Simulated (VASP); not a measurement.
A 63-atom supercell of MgO (rock salt) holds O vacancy in charge state +1. Its energy is computed twice, with the total moment held at 1 and at 3 μB, each time at fixed atomic positions from PBE, with no relaxation under HSE06. Calculation: HSE06 screened hybrid, VASP's PBE PAW potentials (set 64) (plane waves; VASP). Settings: PREC = Normal, LREAL = Auto, ISYM = 0, NELECT = 249.0, EDIFF = 1E-5, 400 eV cut-off, 1×1×1 Γ-centred mesh, Gaussian smearing of 0.050 eV, potentials Mg O.

The cell is charged, with a uniform compensating background. The supercell is sampled at Γ alone, which is coarse: total energies, pressure and levels can be off, energies of defects by several tenths of an eV.

### Question
Which spin state lies lower, and by how much?

### Answer
The state with 1 μB lies lower, by 6.30 eV.

The cell is a supercell with a defect, built from MgO (rock salt). The cell's shape comes from a PBE relaxation.
